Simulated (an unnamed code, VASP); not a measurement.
Zn2PtF6: VASP beside the unnamed code

Contents of INCAR:

```
PREC = Accurate
ENCUT = 600
EDIFF = 1E-6
ISMEAR = 0
SIGMA = 0.1
LREAL = False
LASPH = True
NELM = 60
ALGO = Normal
ISIF = 3
LWAVE = False
LCHARG = False
GGA = PE
IBRION = 2
NSW = 90
EDIFFG = -0.04
```

File KPOINTS:

```
regular mesh
0
Gamma
  4 4 4
```

File POSCAR:

```
Zn2PtF6
1.0
    0.0000000000      3.7884500100      3.7884500100
    3.7884500100      0.0000000000      3.7884500100
    3.7884500100      3.7884500100      0.0000000000
Zn Pt F
2 1 6
Direct
    0.2500000000      0.2500000000      0.2500000000
    0.7500000000      0.7500000000      0.7500000000
    0.0000000000      0.0000000000      0.0000000000
    0.2395321400      0.7604678600      0.2395321400
    0.2395321400      0.7604678600      0.7604678600
    0.7604678600      0.7604678600      0.2395321400
    0.7604678600      0.2395321400      0.2395321400
    0.2395321400      0.2395321400      0.7604678600
    0.7604678600      0.2395321400      0.7604678600
```

Input for the unnamed code:

```yaml
crystal:
  lattice:
    - [0.0, 3.78845001, 3.78845001]
    - [3.78845001, 0.0, 3.78845001]
    - [3.78845001, 3.78845001, 0.0]
  atoms:
    - { symbol: Zn, position: [0.25, 0.25, 0.25] }
    - { symbol: Zn, position: [0.75, 0.75, 0.75] }
    - { symbol: Pt, position: [0.0, 0.0, 0.0] }
    - { symbol: F, position: [0.23953214, 0.76046786, 0.23953214] }
    - { symbol: F, position: [0.23953214, 0.76046786, 0.76046786] }
    - { symbol: F, position: [0.76046786, 0.76046786, 0.23953214] }
    - { symbol: F, position: [0.76046786, 0.23953214, 0.23953214] }
    - { symbol: F, position: [0.23953214, 0.23953214, 0.76046786] }
    - { symbol: F, position: [0.76046786, 0.23953214, 0.76046786] }
basis:
  ecutwfc: 420
kpoints:
  mp_grid: { grid: [4, 4, 4] }
hamiltonian:
  xc: pbe
scf:
  occupations: { method: gaussian, width: 0.1 }
  lower_state_search: "off"
output:
  forces: true
  stress: true
  eigenvalues: true
relax:
  adjacent_minimum: "off"
  f_tol: 0.04
  max_steps: 70
  cell: { stress_tol: 0.4 }
```

Change from the starting cell: species swapped into the K2PtBr6 type (Fm-3m, No. 225).

Alike in both runs: task relaxation of cell and atoms; functional PBE; k mesh 4 × 4 × 4; occupations gaussian, width 0.1 eV; no spin polarisation.

|  | VASP | unnamed code |
| --- | --- | --- |
| version | VASP 6.6.1 | unnamed code |
| potentials or method | VASP PAW PBE potentials, release 64 (Zn, Pt, F) | scalar-relativistic, plane waves, PAW |
| plane-wave cutoff (eV) | 600 | 420 |
| valence electrons in the cell | 76 | 84 |

VASP gave:

```
gap on the k mesh at the Fermi level, each at its own relaxed structure (eV) : none
relaxed volume (Å³/atom)                                                     : 14.71
relaxed cell length with the largest relative difference (Å)                 : 5.720
energy change over the relaxation (meV/atom)                                 : -250
```

Question: Which values does the unnamed code return?

Answer: gap on the k mesh at the Fermi level, each at its own relaxed structure (eV): none; relaxed volume (Å³/atom): 14.73; relaxed cell length with the largest relative difference (Å): 5.723; energy change over the relaxation (meV/atom): -234.

A gap of «none» marks a metal or a gap that the smearing closes. The two sets of potentials don't hold the same shells in valence.

Caveats: the volume moved by over 15 % (VASP). The runs have no spin-orbit coupling, so splittings on Pt are missing.

How long it took:

- unnamed code: 26 s of wall time on 1 thread of an Arm Neoverse V2, started by `dft run input.yaml --threads 1 --pin off --max-ram 2048MiB --backend cpu --events-out ev --progress --plain --runs-dir out`.

Each run was timed once on a shared host, so it is rough. The unnamed code's time covers its whole relaxation, of 8 steps. The unnamed code was a development build.
